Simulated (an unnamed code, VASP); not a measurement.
**OsAu (Au-Os-Os-Au stack, (111) layers) in two plane-wave programs**

Wanted: the spread between two codes on one cell, functional and k mesh. The cell is taken from a series of runs on this material, whose earlier steps may have relaxed, scaled, displaced or heated it; both programs get it as it stands.

Program: the unnamed code. Level of theory: plane waves, with VASP 6.6.1 beside it; PBEsol. Results are calculated unless marked as measured.

### Step 1. Set-up

The cell holds 4 atoms: 2 Au and 2 Os. Cell: a = 2.738 Å, b = 2.738 Å, c = 37.074 Å, α = 90.0°, β = 90.0°, γ = 120.0°. It derives from OsAu. Vacuum lies along c.

### Step 2. VASP: zone-centre phonons, PBEsol

Second derivatives magnify differences that forces hide, and they need a tight electronic threshold.

Lines of VASP's logs that name or quote its potential files are left out.

INCAR reads:

```
SYSTEM = OsAu
PREC = Accurate
ENCUT = 600
EDIFF = 1E-08
NELM = 120
ISMEAR = 1
SIGMA = 0.2
LREAL = .FALSE.
ALGO = Normal
GGA = PS
NBANDS = 25
LASPH = .TRUE.
LORBIT = 11
LWAVE = .FALSE.
LCHARG = .FALSE.
ISIF = 2
IBRION = 8
GGA_COMPAT = .FALSE.
NELMDL = -8
KPAR = 2
```

POSCAR reads:

```
OsAu
1.0
    2.7382497625      0.0000000000      0.0000000000
   -1.3691248813      2.3713938562      0.0000000000
    0.0000000000      0.0000000000     37.0736010072
Au Os
2 2
Direct
    0.0000000000      0.0000000000      0.1446010215
    0.0000000000      0.0000000000      0.3311229309
    0.3333333333      0.6666666667      0.2109524776
    0.6666666667      0.3333333333      0.2647714748
```

KPOINTS reads:

```
Automatic mesh
0
Gamma
6 6 1
0 0 0
```

The projector-augmented-wave data sets are Au and Os (PBE family, release 64).

On the command line:

```bash
$ mpirun -np 2 vasp_std
```

Numbers of over 12 decimals in the logs are rounded to 6 here.

The log of the run:

```text
[banner, memory and clock lines left out]
running    2 mpi-ranks, on    1 nodes
 distrk:  each k-point on    1 cores,    2 groups
 distr:  one band on    1 cores,    1 groups

 POSCAR found type information on POSCAR AuOs
 POSCAR found :  2 types and       4 ions
|                                                                             |
|               ----> ADVICE to this user running VASP <----                  |
|                                                                             |
|     You enforced a specific xc type in the INCAR file but a different       |
|     [... a line on the potential file left out ...]
|     I HOPE YOU KNOW WHAT YOU ARE DOING!                                     |
|                                                                             |

 LDA part: xc-table for (Slater+PW92), standard interpolation
 POSCAR, INCAR and KPOINTS ok, starting setup
 FFT: planning ... GRIDC
 FFT: planning ... GRID_SOFT
 FFT: planning ... GRID
 WAVECAR not read
 entering main loop
       N       E                     dE             d eps       ncg     rms          rms(c)
DAV:   1     0.291948675388E+03    0.29195E+03   -0.16238E+04   350   0.136E+03
DAV:   2    -0.226441612464E+01   -0.29421E+03   -0.27349E+03   439   0.324E+02
DAV:   3    -0.318179107295E+02   -0.29553E+02   -0.24341E+02   449   0.899E+01
DAV:   4    -0.332255440654E+02   -0.14076E+01   -0.13756E+01   420   0.203E+01
DAV:   5    -0.332467351174E+02   -0.21191E-01   -0.20975E-01   473   0.251E+00
DAV:   6    -0.332475037311E+02   -0.76861E-03   -0.76853E-03   457   0.339E-01
DAV:   7    -0.332475201755E+02   -0.16444E-04   -0.16444E-04   483   0.514E-02
DAV:   8    -0.332475207557E+02   -0.58022E-06   -0.58011E-06   458   0.929E-03    0.269E+01
DAV:   9    -0.316629487192E+02    0.15846E+01   -0.13249E+01   460   0.321E+01    0.190E+01
DAV:  10    -0.342142764868E+02   -0.25513E+01   -0.44235E+01   486   0.443E+01    0.128E+01
DAV:  11    -0.309032039289E+02    0.33111E+01   -0.26287E+01   492   0.478E+01    0.740E+00
DAV:  12    -0.305450776716E+02    0.35813E+00   -0.25146E+00   380   0.104E+01    0.261E+00
DAV:  13    -0.304842394946E+02    0.60838E-01   -0.16469E-01   436   0.307E+00    0.157E+00
DAV:  14    -0.304497684434E+02    0.34471E-01   -0.83089E-02   509   0.241E+00    0.658E-01
[...]
DAV:  28    -0.304481357931E+02   -0.56953E-07   -0.18866E-08   251   0.943E-04    0.293E-04
DAV:  29    -0.304481360079E+02   -0.21473E-06   -0.11342E-08   256   0.520E-04    0.145E-04
DAV:  30    -0.304481360662E+02   -0.58301E-07   -0.21716E-09   264   0.227E-04    0.165E-04
DAV:  31    -0.304481361539E+02   -0.87754E-07   -0.24669E-09   227   0.244E-04    0.514E-05
DAV:  32    -0.304481362000E+02   -0.46084E-07   -0.59508E-10   233   0.952E-05    0.564E-05
DAV:  33    -0.304481362175E+02   -0.17492E-07    0.15574E-10   186   0.797E-05    0.556E-05
DAV:  34    -0.304481362310E+02   -0.13517E-07    0.13423E-10   192   0.460E-05    0.176E-05
DAV:  35    -0.304481362351E+02   -0.41055E-08    0.28220E-10   185   0.204E-05
   1 F= -.30448136E+02 E0= -.30446105E+02  d E =-.609268E-02
 Linear response reoptimize wavefunctions to high precision
DAV:   1    -0.304481362423E+02   -0.71823E-08    0.25732E-10   216   0.168E-05
DAV:   2    -0.304481362424E+02   -0.11642E-09    0.31469E-10   183   0.730E-06
DAV:   3    -0.304481362423E+02    0.10186E-09    0.31314E-10   178   0.339E-06
 Linear response DOF=           4
 Linear response progress:
  Degree of freedom:   1/  4
       N       E                     dE             d eps       ncg     rms          rms(c)
RMM:   1    -0.263607416637E+00   -0.26361E+00   -0.22301E-01  1652   0.315E+00
RMM:   2    -0.263310539711E+00    0.29688E-03   -0.30259E-03  1504   0.389E-01    0.993E-02
RMM:   3    -0.262486508950E+00    0.82403E-03   -0.32479E-04  1508   0.104E-01    0.514E-02
RMM:   4    -0.261862065401E+00    0.62444E-03   -0.51339E-04  1611   0.110E-01    0.138E-02
RMM:   5    -0.261825751301E+00    0.36314E-04   -0.87284E-06  1637   0.200E-02    0.851E-03
RMM:   6    -0.261705211230E+00    0.12054E-03   -0.27500E-06  1615   0.873E-03    0.179E-02
RMM:   7    -0.261663851606E+00    0.41360E-04   -0.17741E-06  1635   0.615E-03    0.624E-04
RMM:   8    -0.261661700461E+00    0.21511E-05   -0.11094E-07  1655   0.131E-03    0.457E-04
RMM:   9    -0.261660754737E+00    0.94572E-06   -0.13726E-07  1683   0.464E-04    0.233E-04
RMM:  10    -0.261659755436E+00    0.99930E-06   -0.16907E-07  1656   0.314E-04    0.138E-04
RMM:  11    -0.261659475277E+00    0.28016E-06   -0.14909E-07  1706   0.111E-04    0.543E-05
RMM:  12    -0.261659373499E+00    0.10178E-06   -0.30017E-08  1652   0.543E-05    0.216E-05
RMM:  13    -0.261659267868E+00    0.10563E-06   -0.32161E-08  1678   0.174E-05    0.632E-06
RMM:  14    -0.261659216594E+00    0.51274E-07   -0.36803E-09  1712   0.921E-06    0.190E-06
RMM:  15    -0.261659215859E+00    0.73564E-09   -0.36249E-09  1528   0.240E-06    0.613E-07
 first order change of Fermi-energy   0.97525E-04
 force on displaced ion       1 direction 1 :  -0.565   0.000   0.000
 Linear response progress:
  Degree of freedom:   2/  4
       N       E                     dE             d eps       ncg     rms          rms(c)
RMM:   1    -0.367360101769E+00   -0.36736E+00   -0.24924E-01   592   0.336E+00
RMM:   2    -0.365302688916E+00    0.20574E-02   -0.50974E-03   527   0.471E-01    0.196E-01
RMM:   3    -0.365054198700E+00    0.24849E-03   -0.84411E-04   518   0.156E-01    0.166E-01
RMM:   4    -0.365545821978E+00   -0.49162E-03   -0.44907E-04   565   0.107E-01    0.135E-01
RMM:   5    -0.366266935075E+00   -0.72111E-03   -0.77067E-04   619   0.120E-01    0.216E-01
RMM:   6    -0.365385817312E+00    0.88112E-03   -0.33807E-04   591   0.823E-02    0.561E-02
RMM:   7    -0.365291894844E+00    0.93922E-04   -0.50904E-05   551   0.371E-02    0.948E-03
RMM:   8    -0.365243867594E+00    0.48027E-04   -0.36686E-06   553   0.992E-03    0.764E-03
RMM:   9    -0.365226488188E+00    0.17379E-04   -0.86895E-07   558   0.478E-03    0.171E-03
RMM:  10    -0.365199393118E+00    0.27095E-04   -0.92657E-08   557   0.155E-03    0.124E-03
RMM:  11    -0.365196502431E+00    0.28907E-05   -0.29723E-08   555   0.684E-04    0.200E-04
RMM:  12    -0.365195084440E+00    0.14180E-05   -0.82320E-09   569   0.191E-04    0.117E-04
RMM:  13    -0.365192953042E+00    0.21314E-05   -0.23477E-08   570   0.133E-04    0.450E-05
RMM:  14    -0.365192779709E+00    0.17333E-06   -0.51516E-08   569   0.615E-05    0.281E-05
RMM:  15    -0.365192215425E+00    0.56428E-06   -0.90566E-08   588   0.694E-05    0.183E-05
RMM:  16    -0.365192162063E+00    0.53361E-07   -0.11780E-07   578   0.378E-05    0.805E-06
RMM:  17    -0.365192151876E+00    0.10188E-07   -0.22524E-08   580   0.215E-05    0.462E-06
RMM:  18    -0.365192139896E+00    0.11980E-07   -0.27425E-08   572   0.167E-05    0.230E-06
RMM:  19    -0.365192108733E+00    0.31163E-07   -0.13815E-08   495   0.830E-06    0.132E-06
RMM:  20    -0.365192102593E+00    0.61398E-08   -0.95116E-10   472   0.462E-06    0.759E-07
 first order change of Fermi-energy  -0.41244E-01
 force on displaced ion       1 direction 3 :  -0.000   0.000  -4.443
 Linear response progress:
  Degree of freedom:   3/  4
       N       E                     dE             d eps       ncg     rms          rms(c)
RMM:   1    -0.194683724611E+00   -0.19468E+00   -0.11623E-01  1635   0.202E+00
RMM:   2    -0.191199510979E+00    0.34842E-02   -0.20426E-03  1382   0.414E-01    0.147E-01
RMM:   3    -0.190006118987E+00    0.11934E-02   -0.60411E-04  1517   0.125E-01    0.823E-02
RMM:   4    -0.189246845195E+00    0.75927E-03   -0.75325E-04  1531   0.144E-01    0.137E-02
RMM:   5    -0.189267869895E+00   -0.21025E-04   -0.16719E-05  1629   0.203E-02    0.229E-02
RMM:   6    -0.189272338658E+00   -0.44688E-05   -0.35542E-06  1572   0.116E-02    0.320E-03
RMM:   7    -0.189260107563E+00    0.12231E-04   -0.33721E-07  1612   0.451E-03    0.267E-03
RMM:   8    -0.189255620349E+00    0.44872E-05   -0.12144E-07  1631   0.213E-03    0.558E-04
RMM:   9    -0.189251699580E+00    0.39208E-05   -0.12739E-07  1659   0.568E-04    0.166E-04
RMM:  10    -0.189251253919E+00    0.44566E-06   -0.11461E-07  1709   0.171E-04    0.121E-04
RMM:  11    -0.189250941781E+00    0.31214E-06   -0.37068E-08  1662   0.754E-05    0.633E-05
RMM:  12    -0.189250790956E+00    0.15083E-06   -0.26984E-08  1680   0.412E-05    0.151E-05
RMM:  13    -0.189250783538E+00    0.74175E-08   -0.15861E-08  1713   0.121E-05    0.487E-06
 first order change of Fermi-energy   0.18079E-05
 force on displaced ion       3 direction 1 :  -6.853   0.001  -0.000
 Linear response progress:
  Degree of freedom:   4/  4
       N       E                     dE             d eps       ncg     rms          rms(c)
RMM:   1    -0.299771599238E+00   -0.29977E+00   -0.15203E-01   612   0.216E+00
RMM:   2    -0.287630875987E+00    0.12141E-01   -0.38081E-03   478   0.577E-01    0.430E-01
RMM:   3    -0.289564446614E+00   -0.19336E-02   -0.31514E-03   535   0.281E-01    0.299E-01
RMM:   4    -0.290365396518E+00   -0.80095E-03   -0.52778E-03   586   0.335E-01    0.477E-01
RMM:   5    -0.287771550430E+00    0.25938E-02   -0.13984E-03   572   0.161E-01    0.282E-01
RMM:   6    -0.287770583967E+00    0.96646E-06   -0.76592E-04   559   0.146E-01    0.483E-02
RMM:   7    -0.287648586326E+00    0.12200E-03   -0.51654E-05   551   0.360E-02    0.287E-02
RMM:   8    -0.287689129938E+00   -0.40544E-04   -0.12594E-05   554   0.195E-02    0.103E-02
RMM:   9    -0.287667260588E+00    0.21869E-04   -0.18801E-06   542   0.759E-03    0.368E-03
RMM:  10    -0.287665193677E+00    0.20669E-05   -0.37498E-07   570   0.211E-03    0.167E-03
RMM:  11    -0.287662541098E+00    0.26526E-05   -0.89581E-08   571   0.746E-04    0.241E-04
RMM:  12    -0.287662173310E+00    0.36779E-06   -0.10980E-08   569   0.182E-04    0.119E-04
RMM:  13    -0.287662379002E+00   -0.20569E-06   -0.67916E-09   579   0.960E-05    0.311E-05
RMM:  14    -0.287662356109E+00    0.22893E-07    0.14817E-09   581   0.389E-05    0.145E-05
RMM:  15    -0.287662376513E+00   -0.20404E-07    0.18336E-08   588   0.265E-05    0.864E-06
RMM:  16    -0.287662391963E+00   -0.15450E-07    0.32268E-08   603   0.336E-05    0.709E-06
RMM:  17    -0.287662407360E+00   -0.15397E-07    0.26847E-08   590   0.277E-05    0.269E-06
RMM:  18    -0.287662409812E+00   -0.24517E-08    0.21265E-08   528   0.645E-06    0.174E-06
 first order change of Fermi-energy   0.63963E+00
 force on displaced ion       3 direction 3 :  -0.000   0.000 -17.295
 Linear response finished
```

Parts of OUTCAR (step 2):

```text
ion  position               nearest neighbor table
   1  0.000  0.000  0.145-   3 2.92   3 2.92   3 2.92
   2  0.000  0.000  0.331-   4 2.92   4 2.92   4 2.92
   3  0.333  0.667  0.211-   4 2.55   4 2.55   4 2.55   1 2.92   1 2.92   1 2.92
   4  0.667  0.333  0.265-   3 2.55   3 2.55   3 2.55   2 2.92   2 2.92   2 2.92

  LATTYP: Found a hexagonal cell.
 ALAT       =     2.7382497625
 C/A-ratio  =    13.5391597636

 Subroutine GETGRP returns: Found 12 space group operations
 (whereof  6 operations were pure point group operations)

The static configuration has the point symmetry C_3v.
 The point group associated with its full space group is D_3d.

 Found      7 irreducible k-points:

   k-points           NKPTS =      7   k-points in BZ     NKDIM =      7   number of bands    NBANDS=     25

   dimension x,y,z NGX =    24 NGY =   24 NGZ =  300
   dimension x,y,z NGXF=    48 NGYF=   48 NGZF=  600

   ENCUT  =  600.0 eV  44.10 Ry    6.64 a.u.   5.47  5.47 74.05*2*pi/ulx,y,z

   NELECT =      38.0000    total number of electrons

 k-points in reciprocal lattice and weights: Automatic mesh
   0.00000000  0.00000000  0.00000000       0.028
   0.16666667  0.00000000  0.00000000       0.167
   0.33333333  0.00000000  0.00000000       0.167
   0.50000000 -0.00000000  0.00000000       0.083
   0.16666667  0.16666667  0.00000000       0.167
   0.33333333  0.16666667  0.00000000       0.333
   0.33333333  0.33333333  0.00000000       0.056

 average (electrostatic) potential at core
       1 -75.2596       2 -75.2596       3 -53.9194       4 -53.9194

  Total       -0.7098086     -0.7098086      1.2232404      0.0000000      0.0000000      0.0000000
  in kB       -4.7240046     -4.7240046      8.1410583      0.0000000      0.0000000      0.0000000
  external PRESSURE =      -0.4356503 kB  Pullay stress =       0.0000000 kB

  energy-cutoff  :      600.00
  volume of cell :      240.74
      direct lattice vectors                 reciprocal lattice vectors
     2.738249763  0.000000000  0.000000000     0.365196781  0.210846460  0.000000000
    -1.369124881  2.371393856  0.000000000     0.000000000  0.421692920  0.000000000
     0.000000000  0.000000000 37.073601007     0.000000000  0.000000000  0.026973371

 POSITION                                       TOTAL-FORCE (eV/Angst)
 -----------------------------------------------------------------------------------
      0.00000      0.00000      5.36088        -0.000000     -0.000000     -0.115791
      0.00000      0.00000     12.27592         0.000000      0.000000      0.115791
     -0.00000      1.58093      7.82077        -0.000000      0.000000     -0.218098
      1.36912      0.79046      9.81603        -0.000000     -0.000000      0.218098
 -----------------------------------------------------------------------------------
    total drift:                               -0.000000     -0.000000      0.000058

 Eigenvectors and eigenvalues of the dynamical matrix
 ----------------------------------------------------

   1 f  =    6.235836 THz    39.180911 2PiTHz  208.005086 cm-1    25.789332 meV
             X         Y         Z           dx          dy          dz
      0.000000  0.000000  5.360881    -0.000000    0.000000    0.044808
      0.000000  0.000000 12.275919    -0.000000    0.000000   -0.044808
     -0.000000  1.580929  7.820768    -0.000000    0.000000   -0.705686
      1.369125  0.790465  9.816032     0.000000   -0.000000    0.705686

   2 f  =    4.096419 THz    25.738559 2PiTHz  136.641824 cm-1    16.941419 meV
             X         Y         Z           dx          dy          dz
      0.000000  0.000000  5.360881    -0.011380    0.006259   -0.000000
      0.000000  0.000000 12.275919     0.011380   -0.006259   -0.000000
     -0.000000  1.580929  7.820768     0.619477   -0.340705    0.000000
      1.369125  0.790465  9.816032    -0.619477    0.340705    0.000000

   3 f  =    4.096419 THz    25.738559 2PiTHz  136.641824 cm-1    16.941419 meV
             X         Y         Z           dx          dy          dz
      0.000000  0.000000  5.360881     0.006259    0.011380    0.000000
      0.000000  0.000000 12.275919    -0.006259   -0.011380   -0.000000
     -0.000000  1.580929  7.820768    -0.340705   -0.619477    0.000000
      1.369125  0.790465  9.816032     0.340705    0.619477    0.000000

   4 f  =    3.345490 THz    21.020336 2PiTHz  111.593547 cm-1    13.835830 meV
             X         Y         Z           dx          dy          dz
      0.000000  0.000000  5.360881    -0.000000    0.000000    0.495559
      0.000000  0.000000 12.275919    -0.000000   -0.000000    0.495559
     -0.000000  1.580929  7.820768     0.000000   -0.000000   -0.504402
      1.369125  0.790465  9.816032    -0.000000    0.000000   -0.504402

   5 f  =    2.322447 THz    14.592366 2PiTHz   77.468500 cm-1     9.604866 meV
             X         Y         Z           dx          dy          dz
      0.000000  0.000000  5.360881     0.000000   -0.000000   -0.705686
      0.000000  0.000000 12.275919     0.000000   -0.000000    0.705686
     -0.000000  1.580929  7.820768    -0.000000    0.000000   -0.044808
      1.369125  0.790465  9.816032    -0.000000    0.000000    0.044808

   6 f  =    1.282048 THz     8.055345 2PiTHz   42.764517 cm-1     5.302122 meV
             X         Y         Z           dx          dy          dz
      0.000000  0.000000  5.360881     0.434329   -0.238866   -0.000000
      0.000000  0.000000 12.275919     0.434329   -0.238866   -0.000000
     -0.000000  1.580929  7.820768    -0.441867    0.243012   -0.000000
      1.369125  0.790465  9.816032    -0.441867    0.243012   -0.000000

   7 f  =    1.282048 THz     8.055345 2PiTHz   42.764517 cm-1     5.302122 meV
             X         Y         Z           dx          dy          dz
      0.000000  0.000000  5.360881     0.238866    0.434329   -0.000000
      0.000000  0.000000 12.275919     0.238866    0.434329   -0.000000
     -0.000000  1.580929  7.820768    -0.243012   -0.441867   -0.000000
      1.369125  0.790465  9.816032    -0.243012   -0.441867   -0.000000

   8 f  =    0.767003 THz     4.819224 2PiTHz   25.584477 cm-1     3.172069 meV
             X         Y         Z           dx          dy          dz
      0.000000  0.000000  5.360881     0.619492   -0.340678   -0.000000
      0.000000  0.000000 12.275919    -0.619492    0.340678   -0.000000
     -0.000000  1.580929  7.820768     0.011381   -0.006259   -0.000000
      1.369125  0.790465  9.816032    -0.011381    0.006259   -0.000000

   9 f  =    0.767003 THz     4.819224 2PiTHz   25.584477 cm-1     3.172069 meV
             X         Y         Z           dx          dy          dz
      0.000000  0.000000  5.360881     0.340678    0.619492   -0.000000
      0.000000  0.000000 12.275919    -0.340678   -0.619492    0.000000
     -0.000000  1.580929  7.820768     0.006259    0.011381    0.000000
      1.369125  0.790465  9.816032    -0.006259   -0.011381    0.000000

  10 f/i=    0.000173 THz     0.001088 2PiTHz    0.005775 cm-1     0.000716 meV
             X         Y         Z           dx          dy          dz
      0.000000  0.000000  5.360881    -0.474423   -0.170950   -0.000000
      0.000000  0.000000 12.275919    -0.474423   -0.170950   -0.000000
     -0.000000  1.580929  7.820768    -0.466330   -0.168034   -0.000000
      1.369125  0.790465  9.816032    -0.466330   -0.168034   -0.000000

  11 f/i=    0.000173 THz     0.001088 2PiTHz    0.005775 cm-1     0.000716 meV
             X         Y         Z           dx          dy          dz
      0.000000  0.000000  5.360881    -0.170950    0.474423   -0.000000
      0.000000  0.000000 12.275919    -0.170950    0.474423   -0.000000
     -0.000000  1.580929  7.820768    -0.168034    0.466330   -0.000000
      1.369125  0.790465  9.816032    -0.168034    0.466330   -0.000000

  12 f/i=    0.000351 THz     0.002206 2PiTHz    0.011709 cm-1     0.001452 meV
             X         Y         Z           dx          dy          dz
      0.000000  0.000000  5.360881     0.000000    0.000000   -0.504402
      0.000000  0.000000 12.275919     0.000000    0.000000   -0.504402
     -0.000000  1.580929  7.820768     0.000000    0.000000   -0.495559
      1.369125  0.790465  9.816032     0.000000    0.000000   -0.495559

 ELASTIC MODULI CONTR FROM IONIC RELAXATION (kBar)
 Direction    XX          YY          ZZ          XY          YZ          ZX
 --------------------------------------------------------------------------------
 XX        -188.6020   -128.7914   -385.2607      0.0000     30.3614     -0.0000
 YY        -128.7914   -188.6020   -385.2607      0.0000    -30.3614      0.0000
 ZZ        -385.2607   -385.2607   -940.1856      0.0000      0.0000      0.0000
 XY           0.0000      0.0000      0.0000    -29.9053      0.0000     52.2559
 YZ          30.3614    -30.3614      0.0000      0.0000   -108.7446      0.0000
 ZX          -0.0000      0.0000      0.0000     52.2559      0.0000   -213.5505
 --------------------------------------------------------------------------------
```

[end of part 1 of 2]

[Lines on the potential files, build, host, timing and source positions are cut from VASP's logs without a mark.]

[Logs are printed without paths, hosts, clocks, repeated set-up lines and the standing remarks that a program may print on its own settings, such as how far it seeks lower states.]

[Hosts, paths, dates, database ids (printed as entryN), source tags and the programs' standing remarks are cut or masked in the printed files.]

[VASP runs that did not converge can be left out without a line of their own.]
